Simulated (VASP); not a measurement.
# LaP (zincblende type (invented)) (R3m) in VASP: notebook

Runs on LaP (zincblende type (invented)). Level: PBE. Tasks: single point, relaxation of the atoms.

Program: VASP 6.6.1. These are calculated values, not measurements. Logs are shortened: lines on timing, memory, paths and dates and some standing lists are left out, and cuts for length are marked.

### Step 1. The cell of the first run

It takes space group R3m (No. 160, trigonal). The conventional cell has a = 4.661 Å, b = 4.661 Å, c = 11.589 Å, α = 90.00°, β = 90.00°, γ = 120.00°. La (site symmetry 3m) has 4 P at 2.87 Å within 3.8 Å. Within 3.8 Å of P (site symmetry 3m) lie 4 La at 2.87 Å.

### Step 2. Single point, PBE (strain trig of +0.005, then relaxed in part)

INCAR

```
SYSTEM = LaP
PREC = Accurate
ENCUT = 520
EDIFF = 1E-6
ISMEAR = 0
SIGMA = 0.01
LREAL = .False.
LASPH = .True.
NELM = 60
ALGO = Normal
ISIF = 2
LWAVE = .False.
LCHARG = .False.
GGA = PE
NBANDS = 15
```

KPOINTS

```
Automatic mesh
0
Gamma
  6 6 6
  0 0 0
```

POSCAR

```
LaP
1.0
    0.0331229422      3.3288556861      3.3288556861
    3.3288556861      0.0331229422      3.3288556861
    3.3288556861      3.3288556861      0.0331229422
La P
1 1
Direct
   -0.0009886388     -0.0009886388     -0.0009886388
    0.7509886388      0.7509886388      0.7509886388
```

Potentials or basis: VASP PAW PBE potentials, release 64 (La, P).

Run with:

```bash
$ cat potpaw_PBE.64/La/POTCAR potpaw_PBE.64/P/POTCAR > POTCAR
$ mpirun -np 1 vasp_std > vasp.out
```

OUTCAR:

```text
SYSTEM = LaP
   PREC = Accurate
   ENCUT = 520
   EDIFF = 1E-6
   ISMEAR = 0
   LREAL = .False.
   LASPH = .True.
   NELM = 60
   ISIF = 2
   GGA = PE

 ion  position               nearest neighbor table
   1  0.999  0.999  0.999-   2 2.87   2 2.87   2 2.87   2 2.87
   2  0.751  0.751  0.751-   1 2.87   1 2.87   1 2.87   1 2.87

  LATTYP: Found a trigonal (rhomboedric) cell.
 ALAT       =     4.7078293817
 COS(alpha) =     0.5099250056

  Lattice vectors:

 A1 = (   0.0331229422,   3.3288556861,   3.3288556861)
 A2 = (   3.3288556861,   0.0331229422,   3.3288556861)
 A3 = (   3.3288556861,   3.3288556861,   0.0331229422)

Analysis of symmetry for initial positions (statically):
=====================================================================
 Subroutine PRICEL returns:
 Original cell was already a primitive cell.

 Routine SETGRP: Setting up the symmetry group for a
 trigonal (rhombohedral) supercell.

 Subroutine GETGRP returns: Found  6 space group operations
 (whereof  6 operations were pure point group operations)
 out of a pool of 12 trial point group operations.

The static configuration has the point symmetry C_3v.

Analysis of symmetry for dynamics (positions and initial velocities):
=====================================================================
 Subroutine PRICEL returns:
 Original cell was already a primitive cell.

 Routine SETGRP: Setting up the symmetry group for a
 trigonal (rhombohedral) supercell.

 Subroutine GETGRP returns: Found  6 space group operations
 (whereof  6 operations were pure point group operations)
 out of a pool of 12 trial point group operations.

The dynamic configuration has the point symmetry C_3v.

 Subroutine INISYM returns: Found  6 space group operations
 (whereof  6 operations are pure point group operations),
 and found     1 'primitive' translations

----------------------------------------------------------------------------------------

                                     Primitive cell

  volume of cell :      72.6749

  direct lattice vectors                    reciprocal lattice vectors
     0.033122942  3.328855686  3.328855686    -0.152462377  0.150960284  0.150960284
     3.328855686  0.033122942  3.328855686     0.150960284 -0.152462377  0.150960284
     3.328855686  3.328855686  0.033122942     0.150960284  0.150960284 -0.152462377

  length of vectors
     4.707829382  4.707829382  4.707829382     0.262340983  0.262340983  0.262340983

  position of ions in fractional coordinates (direct lattice)
     0.999011361  0.999011361  0.999011361
     0.750988639  0.750988639  0.750988639

  ion indices of the primitive-cell ions
   primitive index   ion index
                 1           1
                 2           2

----------------------------------------------------------------------------------------

 KPOINTS: Automatic mesh

Automatic generation of k-mesh.
 Grid dimensions read from file:
 generate k-points for:    6    6    6

 Generating k-lattice:

  Cartesian coordinates                     Fractional coordinates (reciprocal lattice)
    -0.025410396  0.025160047  0.025160047     0.166666667 -0.000000000 -0.000000000
     0.025160047 -0.025410396  0.025160047    -0.000000000  0.166666667 -0.000000000
     0.025160047  0.025160047 -0.025410396    -0.000000000 -0.000000000  0.166666667

  Length of vectors
     0.043723497  0.043723497  0.043723497

  Shift w.r.t. Gamma in fractional coordinates (k-lattice)
     0.000000000  0.000000000  0.000000000

 Subroutine IBZKPT returns following result:
 ===========================================

 Found     32 irreducible k-points:

 Following reciprocal coordinates:
            Coordinates               Weight
  0.000000  0.000000  0.000000      1.000000
  0.166667  0.000000  0.000000      6.000000
  0.333333  0.000000  0.000000      6.000000
  0.500000 -0.000000 -0.000000      3.000000
  0.166667  0.166667  0.000000      6.000000
  0.333333  0.166667  0.000000     12.000000
[... 16 lines left out ...]
  0.500000  0.500000  0.166667      6.000000
 -0.333333  0.500000  0.166667     12.000000
 [... further k-points ...]
   k-points           NKPTS =     32   k-points in BZ     NKDIM =     32   number of bands    NBANDS=     15
   number of dos      NEDOS =    301   number of ions     NIONS =      2
   total plane-waves  NPLWV =  46656
   dimension x,y,z NGX =    36 NGY =   36 NGZ =   36
   dimension x,y,z NGXF=    72 NGYF=   72 NGZF=   72
   ions per type =               1   1
   NGX,Y,Z   is equivalent  to a cutoff of  12.71, 12.71, 12.71 a.u.
   NGXF,Y,Z  is equivalent  to a cutoff of  25.43, 25.43, 25.43 a.u.
 SYSTEM =  LaP
   PREC   = accura    normal or accurate (medium, high low for compatibility)
   ISTART =      0    job   : 0-new  1-cont  2-samecut
   ICHARG =      2    charge: 1-file 2-atom 10-const
   ISPIN  =      1    spin polarized calculation?
   LNONCOLLINEAR =      F non collinear calculations
   LSORBIT =      F    spin-orbit coupling
   LASPH  =      T    aspherical Exc in radial PAW
   ENCUT  =  520.0 eV  38.22 Ry    6.18 a.u.   8.75  8.75  8.75*2*pi/ulx,y,z
   NELM   =     60;   NELMIN=  2; NELMDL= -5     # of ELM steps
   EDIFF  = 0.1E-05   stopping-criterion for ELM
   LREAL  =      F    real-space projection
   EDIFFG = 0.1E-04   stopping-criterion for IOM
   NSW    =      0    number of steps for IOM
   IBRION =     -1    ionic relax: 0-MD 1-quasi-New 2-CG
   NFREE  =      0    steps in history (QN), initial steepest desc. (CG)
   ISIF   =      2    stress and relaxation
   ISYM   =      2    0-nonsym 1-usesym 2-fastsym
   POTIM  = 0.5000    time-step for ionic-motion
   TEBEG  =    0.0;   TEEND  =   0.0 temperature during run
   PSTRESS=    0.0 pullay stress
   NELECT =      16.0000    total number of electrons
   NUPDOWN=      -1.0000    fix difference up-down
   EMIN   =  10.00;   EMAX   =-10.00  energy-range for DOS
   EFERMI =   0.00;   METHOD = LEGACY
   ISMEAR =     0;   SIGMA  =   0.01  broadening in eV -4-tet -1-fermi 0-gaus
   EFERMI_NEDOS =   21; number of points for ismear=-14 and -15
   IALGO  =     38    algorithm
   IMIX   =      4    mixing-type and parameters
     AMIX     =   0.40;   BMIX     =  1.00
     AMIX_MAG =   1.60;   BMIX_MAG =  1.00
  volume/ion in A,a.u.               =      36.34       245.22
  Fermi-wavevector in a.u.,A,eV,Ry     =   0.988523  1.868037 13.295308  0.977178
  Thomas-Fermi vector in A             =   2.120056
   LORBIT       =      0    0 simple, 1 ext, 2 COOP (PROOUT), +10 PAW based schemes
   GGA     = PE    functional components
   LHFCALC =     F    Hartree Fock is set to
   AEXX    =    0.0000 exact exchange contribution
   IVDW    =     0    specifies the selected vdW correction
   LEPSILON=     F    determine dielectric tensor
   LRPA    =     F    only Hartree local field effects (RPA)
 non-spin polarized calculation
 Gauss-broadening in eV      SIGMA  =   0.01
  energy-cutoff  :      520.00
  volume of cell :       72.67
 maximum number of plane-waves:      1978
   NGX = 17   NGY = 17   NGZ = 17

 number of electron      16.0000001 magnetization

 Free energy of the ion-electron system (eV)
  ---------------------------------------------------
  ext. energy  EPLUGINS =         0.00000000
  ---------------------------------------------------
  free energy    TOTEN  =       -12.52750607 eV

  energy without entropy =      -12.52750607  energy(sigma->0) =      -12.52750607

 E-fermi :   3.8266     XC(G=0):  -8.2228

 val. band max:        3.7597429220   @ k =   0.5000   0.5000   0.0000
 cond. band min:       5.3058804218   @ k =  -0.3333   0.5000   0.1667
 fundamental gap:      1.5461374998
 Fermi energy:         3.8266365928

 k-point     1 :       0.0000    0.0000    0.0000
  band No.  band energies     occupation
      1     -28.0888      2.00000
      2     -11.7570      2.00000
      3     -11.7538      2.00000
      4     -11.7538      2.00000
      5      -4.6185      2.00000
      6       2.5000      2.00000
      7       2.5586      2.00000
      8       2.5586      2.00000
      9       5.5353      0.00000
     10       6.6176      0.00000
     11       6.6270      0.00000
     12       6.6270      0.00000
     13       6.8063      0.00000
     14       6.8064      0.00000
     15       6.8103      0.00000

 k-point     2 :       0.1667    0.0000    0.0000
  band No.  band energies     occupation
      1     -28.0850      2.00000
      2     -11.8353      2.00000
      3     -11.7657      2.00000
      4     -11.7637      2.00000
      5      -4.4658      2.00000
      6       2.4014      2.00000
      7       2.6237      2.00000
      8       2.6670      2.00000
      9       5.9470      0.00000
     10       6.4466      0.00000
     11       6.4703      0.00000
     12       6.6029      0.00000
     13       6.7384      0.00000
     14       6.7388      0.00000
     15       6.8085      0.00000

 k-point     3 :       0.3333    0.0000    0.0000
  band No.  band energies     occupation
      1     -28.0774      2.00000
      2     -11.9891      2.00000
      3     -11.7838      2.00000
      4     -11.7832      2.00000
      5      -4.1890      2.00000
      6       2.4621      2.00000
      7       2.8303      2.00000
      8       2.8549      2.00000
      9       6.2414      0.00000
     10       6.3776      0.00000
     11       6.4155      0.00000
     12       6.5589      0.00000
     13       6.7437      0.00000
     14       6.7458      0.00000
     15       6.8120      0.00000
[... 343 lines left out ...]
 k-point    23 :       0.5000    0.5000    0.1667
  band No.  band energies     occupation
      1     -28.0705      2.00000
      2     -12.0416      2.00000
      3     -11.8640      2.00000
      4     -11.8303      2.00000
      5      -3.9055      2.00000
      6       2.0760      2.00000
      7       3.4717      2.00000
      8       3.5360      2.00000
      9       5.3934      0.00000
     10       6.3710      0.00000
     11       6.5243      0.00000
     12       6.6435      0.00000
     13       6.6789      0.00000
     14       6.7997      0.00000
     15       6.8689      0.00000

 k-point    24 :      -0.3333    0.5000    0.1667
  band No.  band energies     occupation
      1     -28.0690      2.00000
      2     -12.0426      2.00000
      3     -11.8797      2.00000
      4     -11.8477      2.00000
      5      -3.8618      2.00000
      6       2.2690      2.00000
      7       3.2104      2.00000
      8       3.7593      2.00000
      9       5.3059      0.00000
     10       6.3255      0.00000
     11       6.5205      0.00000
     12       6.6184      0.00000
     13       6.6811      0.00000
     14       6.7926      0.00000
     15       6.8809      0.00000

 [... further k-points ...]
[... 5 lines left out ...]
  --------------------------------------------------------------------------------------
  -------------------------------------------------------------------------------------
  Total       -0.0323129     -0.0323129     -0.0323129     -0.0462979     -0.0462979     -0.0462979
  in kB       -0.7123639     -0.7123639     -0.7123639     -1.0206746     -1.0206746     -1.0206746
  external PRESSURE =      -0.7123639 kB  Pullay stress =       0.0000000 kB

 VOLUME and BASIS-vectors are now :
 -----------------------------------------------------------------------------
  energy-cutoff  :      520.00
  volume of cell :       72.67
      direct lattice vectors                 reciprocal lattice vectors
     0.033122942  3.328855686  3.328855686    -0.152462377  0.150960284  0.150960284
     3.328855686  0.033122942  3.328855686     0.150960284 -0.152462377  0.150960284
     3.328855686  3.328855686  0.033122942     0.150960284  0.150960284 -0.152462377

 POSITION                                       TOTAL-FORCE (eV/Angst)
 -----------------------------------------------------------------------------------
      6.68422      6.68422      6.68422        -0.000016     -0.000016     -0.000016
      5.02474      5.02474      5.02474         0.000016      0.000016      0.000016
 -----------------------------------------------------------------------------------
    total drift:                               -0.000772     -0.000772     -0.000772

  FREE ENERGIE OF THE ION-ELECTRON SYSTEM (eV)
  ---------------------------------------------------
  free  energy   TOTEN  =       -12.5275060747 eV

  energy  without entropy=      -12.5275060747  energy(sigma->0) =      -12.52750607
```

It took 21 s on 1 thread of Intel Xeon 6975P-C, shared host; peak memory 0.23 GiB.

Results:

| Item | Value |
| --- | --- |
| Free energy | -12.5275 eV |
| Pressure | -0.1 GPa |
| Band gap on the k mesh | 1.55 eV, indirect (the least direct gap lies 0.4 meV higher) |

Stress tensor (GPa, compression positive):
```
-0.07 -0.10 -0.10
-0.10 -0.07 -0.10
-0.10 -0.10 -0.07
```

Levels at points of the mesh, in eV from the valence-band top:
| k point | band 6 | band 7 | band 8 | band 9 | band 10 | band 11 |
| --- | --- | --- | --- | --- | --- | --- |
| (0.00, 0.00, 0.00) | -1.26 | -1.20 | -1.20 | 1.78 | 2.86 | 2.87 |
| (0.50, 0.00, 0.00) | -1.07 | -0.85 | -0.83 | 2.49 | 2.68 | 2.69 |
| (0.50, 0.50, 0.00) | -1.89 | -0.02 | 0.00 | 1.62 | 2.60 | 2.79 |
| (0.50, 0.50, 0.50) | -1.13 | -0.81 | -0.81 | 2.47 | 2.68 | 2.71 |

Caveat: the cell differs from its parent crystal (strain trig of +0.005, then relaxed in part); spin-orbit coupling is left out, which moves the levels of the heavy elements.

### Step 3. Relaxation of the atoms, PBE (strain trig of +0.005)

INCAR

```
SYSTEM = LaP
ALGO = Normal ; EDIFF = 1E-7
EDIFFG = -0.002 ; ENCUT = 520
GGA = PE ; IBRION = 2
ISIF = 2 ; ISMEAR = 0
LASPH = .TRUE. ; LCHARG = .FALSE.
LREAL = .FALSE. ; LWAVE = .FALSE.
NELM = 100 ; NSW = 50
PREC = Accurate ; SIGMA = 0.01
```

KPOINTS

```
k-points
0
G
  6 6 6
  0 0 0
```

POSCAR

```
LaP
1.0
    0.0331229422      3.3288556861      3.3288556861
    3.3288556861      0.0331229422      3.3288556861
    3.3288556861      3.3288556861      0.0331229422
La P
1 1
Direct
    0.0000000000      0.0000000000      0.0000000000
    0.7500000000      0.7500000000      0.7500000000
```

Potentials or basis: VASP PAW PBE potentials, release 64 (La, P).

Run with:

```bash
$ cat potpaw_PBE.64/La/POTCAR potpaw_PBE.64/P/POTCAR > POTCAR
$ mpirun -np 1 vasp_std > vasp.out
```

OUTCAR:

```text
SYSTEM = LaP
   EDIFF = 1E-7
   EDIFFG = -0.002
   ENCUT = 520
   GGA = PE
   IBRION = 2
   ISIF = 2
   ISMEAR = 0
   LASPH = .TRUE.
   LREAL = .FALSE.
   NELM = 100
   NSW = 50
   PREC = Accurate

 ion  position               nearest neighbor table
   1  0.000  0.000  0.000-   2 2.86   2 2.86   2 2.86   2 2.90
   2  0.750  0.750  0.750-   1 2.86   1 2.86   1 2.86   1 2.90

  LATTYP: Found a trigonal (rhomboedric) cell.
 ALAT       =     4.7078293817
 COS(alpha) =     0.5099250056

  Lattice vectors:

 A1 = (   0.0331229422,   3.3288556861,   3.3288556861)
 A2 = (   3.3288556861,   0.0331229422,   3.3288556861)
 A3 = (   3.3288556861,   3.3288556861,   0.0331229422)

Analysis of symmetry for initial positions (statically):
=====================================================================
 Subroutine PRICEL returns:
[... 295 lines left out ...]
 Fermi energy:         3.8612696058

 k-point     1 :       0.0000    0.0000    0.0000
  band No.  band energies     occupation
      1     -28.0889      2.00000
      2     -11.7570      2.00000
      3     -11.7540      2.00000
      4     -11.7540      2.00000
      5      -4.6184      2.00000
      6       2.5001      2.00000
      7       2.5587      2.00000
      8       2.5587      2.00000
      9       5.5353      0.00000
     10       6.6173      0.00000
     11       6.6268      0.00000
     12       6.6268      0.00000
[... 331 lines left out ...]
 k-point    24 :      -0.3333    0.5000    0.1667
  band No.  band energies     occupation
      1     -28.0691      2.00000
      2     -12.0427      2.00000
      3     -11.8798      2.00000
      4     -11.8478      2.00000
      5      -3.8616      2.00000
      6       2.2690      2.00000
      7       3.2105      2.00000
      8       3.7594      2.00000
      9       5.3060      0.00000
     10       6.3254      0.00000
     11       6.5204      0.00000
     12       6.6183      0.00000

 [... further k-points ...]
[... 5 lines left out ...]
  --------------------------------------------------------------------------------------
  -------------------------------------------------------------------------------------
  Total       -0.0324553     -0.0324553     -0.0324553     -0.0442444     -0.0442444     -0.0442444
  in kB       -0.7155044     -0.7155044     -0.7155044     -0.9754044     -0.9754044     -0.9754044
  external PRESSURE =      -0.7155044 kB  Pullay stress =       0.0000000 kB
[... 17 lines left out ...]
  FREE ENERGIE OF THE ION-ELECTRON SYSTEM (eV)
  ---------------------------------------------------
  free  energy   TOTEN  =       -12.5275062507 eV

  energy  without entropy=      -12.5275062507  energy(sigma->0) =      -12.52750625

 reached required accuracy - stopping structural energy minimisation
```

OSZICAR:

```text
N       E                     dE             d eps       ncg     rms          rms(c)
DAV:   1     0.147896185867E+03    0.14790E+03   -0.56480E+03   768   0.155E+03
DAV:   2     0.235167054754E+01   -0.14554E+03   -0.14275E+03  1136   0.232E+02
[... 31 lines left out ...]
DAV:   7    -0.125275052163E+02   -0.24862E-06   -0.28337E-06  1264   0.151E-02    0.121E-03
DAV:   8    -0.125275051690E+02    0.47362E-07   -0.43813E-07  1016   0.596E-03
   3 F= -.12527505E+02 E0= -.12527505E+02  d E =-.125991E-02
       N       E                     dE             d eps       ncg     rms          rms(c)
DAV:   1    -0.125275043655E+02    0.85084E-06   -0.23774E-04   820   0.120E-01    0.421E-03
DAV:   2    -0.125275062960E+02   -0.19306E-05   -0.21016E-05  1280   0.504E-02    0.217E-03
DAV:   3    -0.125275062507E+02    0.45383E-07   -0.60191E-07  1120   0.681E-03
   4 F= -.12527506E+02 E0= -.12527506E+02  d E =-.126099E-02
```

CONTCAR:

```text
LaP
   1.00000000000000
     0.0331229422000000    3.3288556860999998    3.3288556860999998
     3.3288556860999998    0.0331229422000000    3.3288556860999998
     3.3288556860999998    3.3288556860999998    0.0331229422000000
  La              P
     1     1
Direct
     0.9990088650989027    0.9990088650989027    0.9990088650989027
     0.7509911349010973    0.7509911349010973    0.7509911349010973

  0.00000000E+00  0.00000000E+00  0.00000000E+00
  0.00000000E+00  0.00000000E+00  0.00000000E+00
```

Run time: 50 s. Hardware: 1 thread of Intel Xeon 6975P-C, shared host; peak memory 0.23 GiB.

Results:

```yaml
Free_energy: -12.5275 eV
Energy_gained_by_relaxing: 0.6 meV/atom
Ionic_steps: 4
Pressure_after_relaxing: -0.1 GPa
Band_gap_on_the_k_mesh: 1.55 eV, indirect (the least direct gap lies 0.4 meV higher)
```

Stress tensor (GPa, compression positive):
```
-0.07 -0.10 -0.10
-0.10 -0.07 -0.10
-0.10 -0.10 -0.07
```

Step by step:
```
step  energy change (eV)  largest force (eV/Å)  pressure (GPa)
   1              0.0000                0.1087           -0.05
   2             -0.0009                0.0603           -0.06
   3             -0.0013                0.0029           -0.07
   4             -0.0013                0.0001           -0.07
```

Final structure:
```xyz
2
Lattice="0.0331 3.3289 3.3289 3.3289 0.0331 3.3289 3.3289 3.3289 0.0331" Properties=species:S:1:pos:R:3 pbc="T T T"
La    6.6842    6.6842    6.6842
P     5.0248    5.0248    5.0248
```

Levels at points of the mesh, in eV from the valence-band top:
```
           k point  band 4  band 5  band 6  band 7  band 8  band 9  band 10  band 11  band 12
(0.00, 0.00, 0.00)  -15.51   -8.38   -1.26   -1.20   -1.20    1.78     2.86     2.87     2.87
(0.50, 0.00, 0.00)  -15.55   -7.83   -1.07   -0.85   -0.83    2.49     2.68     2.69     2.72
(0.50, 0.50, 0.00)  -15.60   -7.63   -1.89   -0.02    0.00    1.62     2.60     2.79     2.88
(0.50, 0.50, 0.50)  -15.55   -7.81   -1.13   -0.81   -0.81    2.47     2.68     2.71     2.71
```

Caveat: the cell differs from its parent crystal (strain trig of +0.005); spin-orbit coupling is left out, which moves the levels of the heavy elements. A k mesh can miss the band edges.
